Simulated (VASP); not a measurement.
Ag2Al2 (ordered alloy cell): computed properties

Calculation: PBEsol GGA, VASP's PBE PAW potentials (set 64) (plane waves; VASP).

```yaml
space_group: C2/m (12)
cell: a = 5.0323 Å, b = 2.9468 Å, c = 4.7159 Å, α = 90.00°, β = 111.95°, γ = 90.00°
volume_per_atom: 16.22 Å³/atom
band gap (on the k-mesh): none (metal, semimetal or under 0.01 eV)
density: 6.90 g/cm³
```

```
CELL_PARAMETERS angstrom
      0.25112     3.91631     3.93992
      4.11027     0.05716     4.13643
      2.08372     2.08372     0.00000
ATOMIC_POSITIONS crystal
  Al 0.00000 0.00000 0.00000
  Al 0.00000 0.50000 0.00000
  Ag 0.50000 0.00000 0.00000
  Ag 0.50000 0.50000 0.00000
```

The structure was generated: Ag2Al2 was put into an ordered model structure (R-3m), which need not be its known phase. It was relaxed first. On relaxing, it lost its threefold axis and ended in space group C2/m. The k-mesh (8 × 8 × 14) doesn't have that axis either, so part of the distortion may come from the mesh.
